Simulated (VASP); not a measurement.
All values below come from LDA (Ceperley-Alder, Perdew-Zunger), VASP's LDA PAW potentials (set 64) (plane waves; VASP 6.6.1).

VASP ran on this input.

File POSCAR:
```
BaBrF
1
    4.4247331315     0.0000000000     0.0000000000
    0.0000000000     4.4247331315     0.0000000000
    0.0000000000     0.0000000000     7.2782732506
Ba Br F
2 2 2
Direct
  0.0000000000   0.5000000000   0.8064840272
  0.5000000000   0.0000000000   0.1935159728
  0.5000000000   0.0000000000   0.6491910803
  0.0000000000   0.5000000000   0.3508089197
  0.5000000000   0.5000000000   0.0000000000
  0.0000000000   0.0000000000   1.0000000000
```

INCAR:
```
# general
SYSTEM  = BaBrF
PREC    = Accurate
ENCUT   = 520   # plane-wave cut-off (eV)
LREAL   = .False.   # projection in real space or not
LASPH   = .True.   # aspherical one-centre terms

# electronic loop
EDIFF   = 1E-7   # SCF stop (eV)
NELM    = 100
ALGO    = Normal   # blocked Davidson
LMAXMIX = 4

# smearing
ISMEAR  = -5   # tetrahedra, Bloechl

# ions
ISIF    = 2   # forces and stress, cell fixed

# output
LWAVE   = .False.
LCHARG  = .True.
LORBIT  = 11   # lm-projected
NEDOS   = 601

# other
LEFG    = .True.
```

**KPOINTS**
```
Automatic mesh
0
Gamma
6 6 4
0 0 0
```

POTCAR, in this order: Ba_sv Br F (LDA.64 set). Program: vasp_std.

Output

### OSZICAR
```
       N       E                     dE             d eps       ncg     rms          rms(c)
DAV:   1     0.361376391095E+03    0.36138E+03   -0.22699E+04  1680   0.154E+03
DAV:   2    -0.103884803931E+02   -0.37176E+03   -0.36159E+03  2408   0.306E+02
DAV:   3    -0.335964026145E+02   -0.23208E+02   -0.23135E+02  1880   0.870E+01
DAV:   4    -0.343903186338E+02   -0.79392E+00   -0.79307E+00  2592   0.130E+01
DAV:   5    -0.343986344467E+02   -0.83158E-02   -0.83126E-02  1928   0.145E+00    0.986E+00
DAV:   6    -0.324402507946E+02    0.19584E+01   -0.94996E+00  1984   0.206E+01    0.535E+00
DAV:   7    -0.324051760463E+02    0.35075E-01   -0.93082E-01  2192   0.542E+00    0.295E+00
DAV:   8    -0.323540655106E+02    0.51111E-01   -0.18920E-01  1876   0.273E+00    0.655E-01
DAV:   9    -0.323450577796E+02    0.90077E-02   -0.51333E-02  1916   0.142E+00    0.151E-01
DAV:  10    -0.323455585769E+02   -0.50080E-03   -0.60080E-03  1908   0.433E-01    0.946E-02
DAV:  11    -0.323456088687E+02   -0.50292E-04   -0.56371E-04  2056   0.127E-01    0.575E-02
DAV:  12    -0.323455810453E+02    0.27823E-04   -0.42167E-04  1864   0.127E-01    0.183E-02
DAV:  13    -0.323455764953E+02    0.45500E-05   -0.57343E-05  1904   0.473E-02    0.276E-03
DAV:  14    -0.323455767835E+02   -0.28815E-06   -0.28036E-06  2032   0.868E-03    0.256E-03
DAV:  15    -0.323455768376E+02   -0.54144E-07   -0.23956E-07  1516   0.247E-03
   1 F= -.32345577E+02 E0= -.32345577E+02  d E =0.000000E+00
```

**OUTCAR**
```
------------------------ aborting loop because EDIFF is reached ----------------------------------------
  FORCE on cell =-STRESS in cart. coord.  units (eV):
  Direction    XX          YY          ZZ          XY          YZ          ZX
  --------------------------------------------------------------------------------------
  Total        0.0757247      0.0757247      0.0203955      0.0000000      0.0000000      0.0000000
  in kB        0.8514235      0.8514235      0.2293201      0.0000000      0.0000000      0.0000000
  external PRESSURE =       0.6440557 kB  Pullay stress =       0.0000000 kB
  volume of cell :      142.50
      direct lattice vectors                 reciprocal lattice vectors
     4.424733132  0.000000000  0.000000000     0.226002331  0.000000000  0.000000000
     0.000000000  4.424733132  0.000000000     0.000000000  0.226002331  0.000000000
     0.000000000  0.000000000  7.278273251     0.000000000  0.000000000  0.137395226
 POSITION                                       TOTAL-FORCE (eV/Angst)
 -----------------------------------------------------------------------------------
      0.00000      2.21237      5.86981         0.000000      0.000000      0.015400
      2.21237      0.00000      1.40846         0.000000      0.000000     -0.015400
      2.21237      0.00000      4.72499         0.000000      0.000000     -0.008580
      0.00000      2.21237      2.55328         0.000000      0.000000      0.008580
      2.21237      2.21237      0.00000        -0.000000      0.000000      0.000000
      0.00000      0.00000      0.00000         0.000000     -0.000000      0.000000
 -----------------------------------------------------------------------------------
    total drift:                                0.000000      0.000000     -0.000000
  FREE ENERGIE OF THE ION-ELECTRON SYSTEM (eV)
  ---------------------------------------------------
  free  energy   TOTEN  =       -32.3455768376 eV

  energy  without entropy=      -32.3455768376  energy(sigma->0) =      -32.34557684

 total charge

# of ion       s       p       d       tot
------------------------------------------
    1        2.000   5.620   0.267   7.887
    2        2.000   5.620   0.267   7.887
    3        1.604   3.295   0.005   4.904
    4        1.604   3.295   0.005   4.904
    5        1.728   4.344   0.000   6.071
    6        1.728   4.344   0.000   6.071
--------------------------------------------------
tot         10.663  26.518   0.545  37.725

 Electric field gradients after diagonalization (V/A^2)
 (convention: |V_zz| > |V_xx| > |V_yy|)
----------------------------------------------------------------------
 ion       V_xx      V_yy      V_zz     asymmetry (V_yy - V_xx)/ V_zz
----------------------------------------------------------------------
   1     -14.271   -14.271    28.542       0.000
   2     -14.271   -14.271    28.542       0.000
   3       8.654     8.654   -17.308       0.000
   4       8.654     8.654   -17.308       0.000
   5       1.040     1.040    -2.080       0.000
   6       1.040     1.040    -2.080       0.000
```
(Selected blocks of OUTCAR.)

The structure comes from a computed database's BaBrF entry (P4/nmm); how it stands against other phases isn't given here. It was relaxed first, which changed the volume by -8 %.
